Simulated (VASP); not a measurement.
**CeO in VASP: the effect of strain**

CeO:

```
Ce O
1.0
     1.18258    0.71121    3.93039
    -1.18258    0.71121    3.93039
     0.00000   -1.42242    3.93039
Ce O
1 1
Direct
  0.50000 0.50000 0.50000
  0.00000 0.00000 0.00000
```

The cell comes from a database or a generator and needn't be the stable form of this composition.

The cell isn't the ideal one: strain = -0.04.

Alike in all runs:

```yaml
Program: VASP 6.6.1
Task: relaxation of the atoms
Functional: PBE
Potentials_or_basis: VASP PAW PBE potentials, release 64 (Ce, O)
Cutoff: 520 eV
k_mesh: 9 × 9 × 9
Occupations: fermi-dirac, width 0.05 eV
Spin: collinear spin, ferromagnetic start
Starting_moments: "[1.0, 0.0] μB"
Strain_kind: uniaxial_x
Further_INCAR_settings: ALGO = Normal; EDIFF = 1e-06; IBRION = 2; EDIFFG = -0.02; NSW = 60
```

Each run relaxes the cell or the atoms first.

```tsv
strain	pressure (GPa)
-0.04	160.9
-0.02	?
-0.01	135.8
0	128.5
0.01	121.8
0.02	115.3
0.04	104.2
```

Question: What does the run with strain -0.02 give?

Answer: Pressure 143.6 GPa.

Worked out: A parabola through the other rows of the pressure, of slope -809 GPa per unit of strain there, gives 143.7 GPa, against the run's 143.6.

Caveats: the magnetic or orbital state may not be the lowest; the relaxation stopped at its first step, so nothing moved.

Timing: 7 timed runs behind this (PBE relaxation; inputs of 2 atoms) took 1.8 to 4.6 min of wall time each (median 3.4 min), on one MPI rank of Intel Xeon Platinum 8488C (Sapphire Rapids). Launch command: `mpirun -np 1 vasp_std > vasp.out`. The hosts were shared with other jobs.
